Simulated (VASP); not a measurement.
# BeAu (P6/mmm) in VASP: single point with PBE

Aim: the single point of BeAu with PBE.

Program: VASP 6.6.1. These are calculated values, not measurements. Logs are shortened: lines on timing, memory, paths and dates and some standing lists are left out, and cuts for length are marked.

## 1. The cell of the first run

The structure is hexagonal, space group P6/mmm (No. 191). Conventional cell: a = 2.769 Å, b = 2.769 Å, c = 4.680 Å, α = 90.00°, β = 90.00°, γ = 120.00°. Within 3.1 Å of Be (site symmetry 6/mmm) lie 2 Au at 2.34 Å and 6 Be at 2.77 Å. Within 3.1 Å of Au (site symmetry 6/mmm) lie 2 Be at 2.34 Å and 6 Au at 2.77 Å.

The cell was generated, and may not be a known phase.

## 2. Single point, PBE

File INCAR:

```
  ALGO = Normal
  EDIFF = 1E-6
  ENCUT = 600
  GGA = PE
  GGA_COMPAT = F
  ISIF = 2
  ISMEAR = 0
  LASPH = T
  LCHARG = F
  LREAL = F
  LWAVE = F
  NBANDS = 14
  NELM = 120
  PREC = Accurate
  SIGMA = 0.1
```

File KPOINTS:

```
k-points
0
Gamma
  12 12 4
```

File POSCAR:

```
BeAu
1.0
    2.7686088118      0.0000000000      0.0000000000
   -1.3843044059      2.3976855642      0.0000000000
    0.0000000000      0.0000000000      4.6804623049
Be Au
1 1
Direct
    0.0000000000      0.0000000000      0.0000000000
    0.0000000000      0.0000000000      0.5000000000
```

Potentials or basis: VASP PAW PBE potentials, release 64 (Be, Au).

Started as:

```sh
> cat potpaw_PBE.64/Be/POTCAR potpaw_PBE.64/Au/POTCAR > POTCAR
> mpirun -np 1 vasp_std > vasp.out
```

OUTCAR:

```text
EDIFF = 1E-6
   ENCUT = 600
   GGA = PE
   ISIF = 2
   ISMEAR = 0
   LASPH = T
   LREAL = F
   NELM = 120
   PREC = Accurate

 ion  position               nearest neighbor table
   1  0.000  0.000  0.000-   2 2.34   2 2.34
   2  0.000  0.000  0.500-   1 2.34   1 2.34

  LATTYP: Found a hexagonal cell.
 ALAT       =     2.7686088118
 C/A-ratio  =     1.6905466330

  Lattice vectors:

 A1 = (   2.7686088118,   0.0000000000,   0.0000000000)
 A2 = (  -1.3843044059,   2.3976855642,   0.0000000000)
 A3 = (   0.0000000000,   0.0000000000,   4.6804623049)

Analysis of symmetry for initial positions (statically):
=====================================================================
 Subroutine PRICEL returns:
 Original cell was already a primitive cell.

 Routine SETGRP: Setting up the symmetry group for a
 hexagonal supercell.

 Subroutine GETGRP returns: Found 24 space group operations
 (whereof 24 operations were pure point group operations)
 out of a pool of 24 trial point group operations.

The static configuration has the point symmetry D_6h.

Analysis of symmetry for dynamics (positions and initial velocities):
=====================================================================
 Subroutine PRICEL returns:
 Original cell was already a primitive cell.

 Routine SETGRP: Setting up the symmetry group for a
 hexagonal supercell.

 Subroutine GETGRP returns: Found 24 space group operations
 (whereof 24 operations were pure point group operations)
 out of a pool of 24 trial point group operations.

The dynamic configuration has the point symmetry D_6h.

 Subroutine INISYM returns: Found 24 space group operations
 (whereof 24 operations are pure point group operations),
 and found     1 'primitive' translations

----------------------------------------------------------------------------------------

                                     Primitive cell

  volume of cell :      31.0701

  direct lattice vectors                    reciprocal lattice vectors
     2.768608812  0.000000000  0.000000000     0.361192233  0.208534433  0.000000000
    -1.384304406  2.397685564  0.000000000     0.000000000  0.417068866  0.000000000
     0.000000000  0.000000000  4.680462305     0.000000000  0.000000000  0.213654108

  length of vectors
     2.768608812  2.768608812  4.680462305     0.417068866  0.417068866  0.213654108

  position of ions in fractional coordinates (direct lattice)
     0.000000000  0.000000000  0.000000000
     0.000000000  0.000000000  0.500000000

  ion indices of the primitive-cell ions
   primitive index   ion index
                 1           1
                 2           2

----------------------------------------------------------------------------------------

 KPOINTS: k-points

Automatic generation of k-mesh.
 Grid dimensions read from file:
 generate k-points for:   12   12    4

 Generating k-lattice:

  Cartesian coordinates                     Fractional coordinates (reciprocal lattice)
     0.030099353  0.017377869  0.000000000     0.083333333 -0.000000000  0.000000000
     0.000000000  0.034755739  0.000000000     0.000000000  0.083333333  0.000000000
     0.000000000  0.000000000  0.053413527     0.000000000  0.000000000  0.250000000

  Length of vectors
     0.034755739  0.034755739  0.053413527

  Shift w.r.t. Gamma in fractional coordinates (k-lattice)
     0.000000000  0.000000000  0.000000000

 Subroutine IBZKPT returns following result:
 ===========================================

 Found     57 irreducible k-points:

 Following reciprocal coordinates:
            Coordinates               Weight
  0.000000  0.000000  0.000000      1.000000
  0.083333  0.000000  0.000000      6.000000
  0.166667  0.000000  0.000000      6.000000
  0.250000  0.000000  0.000000      6.000000
  0.333333  0.000000  0.000000      6.000000
  0.416667 -0.000000  0.000000      6.000000
[... 16 lines left out ...]
  0.250000  0.000000  0.250000     12.000000
  0.333333  0.000000  0.250000     12.000000
 [... further k-points ...]
   k-points           NKPTS =     57   k-points in BZ     NKDIM =     57   number of bands    NBANDS=     14
   number of dos      NEDOS =    301   number of ions     NIONS =      2
   total plane-waves  NPLWV =  23040
   dimension x,y,z NGX =    24 NGY =   24 NGZ =   40
   dimension x,y,z NGXF=    48 NGYF=   48 NGZF=   80
   ions per type =               1   1
   NGX,Y,Z   is equivalent  to a cutoff of  14.41, 14.41, 14.21 a.u.
   NGXF,Y,Z  is equivalent  to a cutoff of  28.82, 28.82, 28.42 a.u.
 SYSTEM =  unknown system
   PREC   = accura    normal or accurate (medium, high low for compatibility)
   ISTART =      0    job   : 0-new  1-cont  2-samecut
   ICHARG =      2    charge: 1-file 2-atom 10-const
   ISPIN  =      1    spin polarized calculation?
   LNONCOLLINEAR =      F non collinear calculations
   LSORBIT =      F    spin-orbit coupling
   LASPH  =      T    aspherical Exc in radial PAW
   ENCUT  =  600.0 eV  44.10 Ry    6.64 a.u.   5.53  5.53  9.35*2*pi/ulx,y,z
   NELM   =    120;   NELMIN=  2; NELMDL= -5     # of ELM steps
   EDIFF  = 0.1E-05   stopping-criterion for ELM
   LREAL  =      F    real-space projection
   EDIFFG = 0.1E-04   stopping-criterion for IOM
   NSW    =      0    number of steps for IOM
   IBRION =     -1    ionic relax: 0-MD 1-quasi-New 2-CG
   NFREE  =      0    steps in history (QN), initial steepest desc. (CG)
   ISIF   =      2    stress and relaxation
   ISYM   =      2    0-nonsym 1-usesym 2-fastsym
   POTIM  = 0.5000    time-step for ionic-motion
   TEBEG  =    0.0;   TEEND  =   0.0 temperature during run
   PSTRESS=    0.0 pullay stress
   NELECT =      13.0000    total number of electrons
   NUPDOWN=      -1.0000    fix difference up-down
   EMIN   =  10.00;   EMAX   =-10.00  energy-range for DOS
   EFERMI =   0.00;   METHOD = LEGACY
   ISMEAR =     0;   SIGMA  =   0.10  broadening in eV -4-tet -1-fermi 0-gaus
   EFERMI_NEDOS =   21; number of points for ismear=-14 and -15
   IALGO  =     38    algorithm
   IMIX   =      4    mixing-type and parameters
     AMIX     =   0.40;   BMIX     =  1.00
     AMIX_MAG =   1.60;   BMIX_MAG =  1.00
  volume/ion in A,a.u.               =      15.54       104.84
  Fermi-wavevector in a.u.,A,eV,Ry     =   1.224452  2.313879 20.398979  1.499283
  Thomas-Fermi vector in A             =   2.359526
   LORBIT       =      0    0 simple, 1 ext, 2 COOP (PROOUT), +10 PAW based schemes
   GGA     = PE    functional components
   LHFCALC =     F    Hartree Fock is set to
   AEXX    =    0.0000 exact exchange contribution
   IVDW    =     0    specifies the selected vdW correction
   LEPSILON=     F    determine dielectric tensor
   LRPA    =     F    only Hartree local field effects (RPA)
 non-spin polarized calculation
 Gauss-broadening in eV      SIGMA  =   0.10
  energy-cutoff  :      600.00
  volume of cell :       31.07
 maximum number of plane-waves:      1061
 NGX is ok and might be reduce to    24
   NGX = 11   NGY = 11   NGZ = 19

 number of electron      13.0000000 magnetization

 Free energy of the ion-electron system (eV)
  ---------------------------------------------------
  ext. energy  EPLUGINS =         0.00000000
  ---------------------------------------------------
  free energy    TOTEN  =        -5.94450855 eV

  energy without entropy =       -5.94152936  energy(sigma->0) =       -5.94301896

 E-fermi :   6.9201     XC(G=0): -10.9314

 val. band max:        6.9147494374   @ k =   0.5000   0.0000   0.5000
 cond. band min:       7.0009191858   @ k =   0.2500   0.2500   0.5000
 fundamental gap:      0.0861697484
 Fermi energy:         6.9201030997

 k-point     1 :       0.0000    0.0000    0.0000
  band No.  band energies     occupation
      1      -2.7536      2.00000
      2      -0.5521      2.00000
      3       1.7323      2.00000
      4       1.7323      2.00000
      5       3.4322      2.00000
      6       3.4322      2.00000
      7       4.3446      2.00000
      8       7.4015      0.00000
      9      17.1262      0.00000
     10      17.1262      0.00000
     11      19.5205      0.00000
     12      22.1222      0.00000
     13      26.1955      0.00000
     14      26.1955      0.00000

 k-point     2 :       0.0833    0.0000    0.0000
  band No.  band energies     occupation
      1      -2.5305      2.00000
      2      -0.4201      2.00000
      3       1.6273      2.00000
      4       1.8962      2.00000
      5       2.9208      2.00000
      6       3.3942      2.00000
      7       4.9201      2.00000
      8       7.4283      0.00000
      9      16.5708      0.00000
     10      16.8033      0.00000
     11      19.6915      0.00000
     12      22.0862      0.00000
     13      25.7503      0.00000
     14      26.7697      0.00000

 k-point     3 :       0.1667    0.0000    0.0000
  band No.  band energies     occupation
      1      -1.9116      2.00000
      2      -0.0699      2.00000
      3       1.4317      2.00000
      4       2.2032      2.00000
      5       2.3655      2.00000
      6       3.2918      2.00000
      7       5.8410      2.00000
      8       7.5117      0.00000
      9      15.0650      0.00000
     10      16.0563      0.00000
     11      20.0642      0.00000
     12      21.9286      0.00000
     13      24.7733      0.00000
     14      24.9395      0.00000

 k-point     4 :       0.2500    0.0000    0.0000
  band No.  band energies     occupation
      1      -1.0802      2.00000
      2       0.2149      2.00000
      3       1.5731      2.00000
      4       1.6259      2.00000
      5       3.0672      2.00000
      6       3.1553      2.00000
      7       6.8310      1.79244
      8       7.6604      0.00000
      9      13.1335      0.00000
     10      15.2276      0.00000
     11      20.1300      0.00000
     12      21.5747      0.00000
     13      22.0715      0.00000
     14      22.6260      0.00000

 k-point     5 :       0.3333    0.0000    0.0000
  band No.  band energies     occupation
      1      -0.5202      2.00000
      2       0.4304      2.00000
      3       1.0895      2.00000
      4       2.5660      2.00000
      5       3.0221      2.00000
      6       3.8607      2.00000
      7       7.8091      0.00000
      8       7.8818      0.00000
      9      11.3377      0.00000
     10      14.5190      0.00000
     11      18.5158      0.00000
[... 276 lines left out ...]
 k-point    22 :       0.1667    0.0000    0.2500
  band No.  band energies     occupation
      1      -1.5808      2.00000
      2      -0.0204      2.00000
      3       1.4314      2.00000
      4       1.7516      2.00000
      5       2.3669      2.00000
      6       3.2687      2.00000
      7       3.9624      2.00000
      8      10.6720      0.00000
      9      15.4110      0.00000
     10      16.3853      0.00000
     11      19.3686      0.00000
     12      21.8934      0.00000
     13      22.3321      0.00000
     14      24.4649      0.00000

 k-point    23 :       0.2500    0.0000    0.2500
  band No.  band energies     occupation
      1      -0.7878      2.00000
      2       0.2421      2.00000
      3       1.3237      2.00000
      4       1.6812      2.00000
      5       3.0683      2.00000
      6       3.1287      2.00000
      7       4.5660      2.00000
      8      10.6376      0.00000
      9      13.8548      0.00000
     10      15.5886      0.00000
     11      18.8667      0.00000
     12      20.6395      0.00000
     13      21.4751      0.00000
     14      24.0989      0.00000

 k-point    24 :       0.3333    0.0000    0.2500
  band No.  band energies     occupation
      1      -0.4219      2.00000
      2       0.4072      2.00000
      3       1.0844      2.00000
      4       2.7494      2.00000
      5       2.9913      2.00000
      6       3.8621      2.00000
      7       5.4680      2.00000
      8       9.6888      0.00000
      9      12.9205      0.00000
     10      14.9203      0.00000
     11      16.6205      0.00000
     12      20.5790      0.00000
     13      21.5942      0.00000
     14      22.0251      0.00000

 [... further k-points ...]

------------------------ aborting loop because EDIFF is reached ----------------------------------------

  FORCE on cell =-STRESS in cart. coord.  units (eV):
  Direction    XX          YY          ZZ          XY          YZ          ZX
  --------------------------------------------------------------------------------------
  -------------------------------------------------------------------------------------
  Total       -0.0516665     -0.0516665      0.0702738      0.0000000      0.0000000      0.0000000
  in kB       -2.6642649     -2.6642649      3.6237752      0.0000000      0.0000000      0.0000000
  external PRESSURE =      -0.5682516 kB  Pullay stress =       0.0000000 kB

 VOLUME and BASIS-vectors are now :
 -----------------------------------------------------------------------------
  energy-cutoff  :      600.00
  volume of cell :       31.07
      direct lattice vectors                 reciprocal lattice vectors
     2.768608812  0.000000000  0.000000000     0.361192233  0.208534433  0.000000000
    -1.384304406  2.397685564  0.000000000     0.000000000  0.417068866  0.000000000
     0.000000000  0.000000000  4.680462305     0.000000000  0.000000000  0.213654108

 POSITION                                       TOTAL-FORCE (eV/Angst)
 -----------------------------------------------------------------------------------
      0.00000      0.00000      0.00000         0.000000      0.000000      0.000000
      0.00000      0.00000      2.34023        -0.000000      0.000000      0.000000
 -----------------------------------------------------------------------------------
    total drift:                                0.000000      0.000000     -0.000000

  FREE ENERGIE OF THE ION-ELECTRON SYSTEM (eV)
  ---------------------------------------------------
  free  energy   TOTEN  =        -5.9445085523 eV

  energy  without entropy=       -5.9415293629  energy(sigma->0) =       -5.94301896
```

Run time: 24 s. Hardware: 1 thread of Intel Xeon 8481C, shared host; peak memory 0.18 GiB.

What came out:

| Property | Result |
| --- | --- |
| Free energy | -5.9445 eV |
| Pressure | -0.1 GPa |
| Band gap on the k mesh | zero (an odd number of electrons rules out a gap without spin polarisation) |

Caveat: spin-orbit coupling is left out, which moves the levels of the heavy elements.

The gap in the log of VASP goes by the Fermi energy; the results here count the filled bands.